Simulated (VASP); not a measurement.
VASP runs on Cu (space group Fm-3m) share one base input (PBE GGA, plane waves, VASP's PBE PAW potentials (set 64)) and change the settings named in each case.

INCAR:
```
SYSTEM = Cu
PREC = Accurate; ENCUT = 300; LREAL = F
LASPH = T
EDIFF = 1E-6; NELM = 100; ALGO = Normal
LMAXMIX = 4
ISMEAR = -1; SIGMA = 0.1
GGA = PE
ISIF = 2
LWAVE = F; LCHARG = F
```

### KPOINTS
```
K-points
0
Gamma
16 16 16
```

### POSCAR
```
Cu
1
    0.0000000000     1.7887150000     1.7887150000
    1.7887150000     0.0000000000     1.7887150000
    1.7887150000     1.7887150000     0.0000000000
Cu
1
Direct
  0.0000000000   0.0000000000   0.0000000000
```

POTCAR, in this order: Cu (PBE.64 set). Program: vasp_std.

| change | E (eV/atom) | P (GPa) | −TS (eV) |
|---|---|---|---|
| base run | -3.7151 | 4.46 | -0.0100 |
| KPOINTS 2×2×2 Γ-centred mesh | -1.6294 | 29.27 | -0.0871 |
| KPOINTS 3×3×3 Γ-centred mesh | -4.0758 | 0.98 | -0.0480 |
| KPOINTS 4×4×4 Γ-centred mesh | -3.5501 | 6.39 | -0.0130 |
| KPOINTS 5×5×5 Γ-centred mesh | -3.8183 | 3.68 | -0.0074 |
| KPOINTS 6×6×6 Γ-centred mesh | -3.6516 | 5.58 | -0.0184 |
| KPOINTS 7×7×7 Γ-centred mesh | -3.7545 | 3.84 | -0.0030 |
| KPOINTS 9×9×9 Γ-centred mesh | -3.7281 | 4.37 | -0.0067 |
| KPOINTS 11×11×11 Γ-centred mesh | -3.7204 | 4.13 | -0.0073 |
| KPOINTS 13×13×13 Γ-centred mesh | -3.7168 | 4.34 | -0.0091 |
| KPOINTS 15×15×15 Γ-centred mesh | -3.7147 | 4.34 | -0.0102 |
| KPOINTS 17×17×17 Γ-centred mesh | -3.7142 | 4.34 | -0.0103 |
| KPOINTS 21×21×21 Γ-centred mesh | -3.7141 | 4.38 | -0.0106 |
 Energies of different potentials or functionals have different zeros.

The structure comes from a computed database's Cu entry; how it stands against other phases isn't given here. The cell was not relaxed at this level. The pressures include the Pulay stress of the 300 eV cutoff, which makes them too low and which a denser k-mesh doesn't remove, so they show convergence with the mesh only.
